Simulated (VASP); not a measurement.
```xyz
2
Lattice="0.0000 2.4554 2.4554 2.4554 0.0000 2.4554 2.4554 2.4554 0.0000" Properties=species:S:1:pos:R:3 pbc="T T T"
Eu     0.0000     0.0000     0.0000
O      2.4554     2.4554     2.4554
```

All values below come from r2SCAN meta-GGA, VASP's PBE PAW potentials (set 64) (plane waves; VASP). Run with 600 eV cut-off, 8×8×8 Γ-centred mesh, Gaussian smearing of 0.050 eV, potentials Eu_2 O.

The 4f electrons are frozen in the core of the lanthanide potential, so 4f levels, which can set the real gap, and their magnetism are missing.

Task: Give the stress tensor in GPa (positive for a compressed cell).

Result: 
```
1.73  0.00  0.00
0.00  1.73  0.00
0.00  0.00  1.73
```
The pressure is its mean diagonal, 1.73 GPa.

The compound is EuO in the rock salt structure. This cell was strained or had an atom moved on purpose.
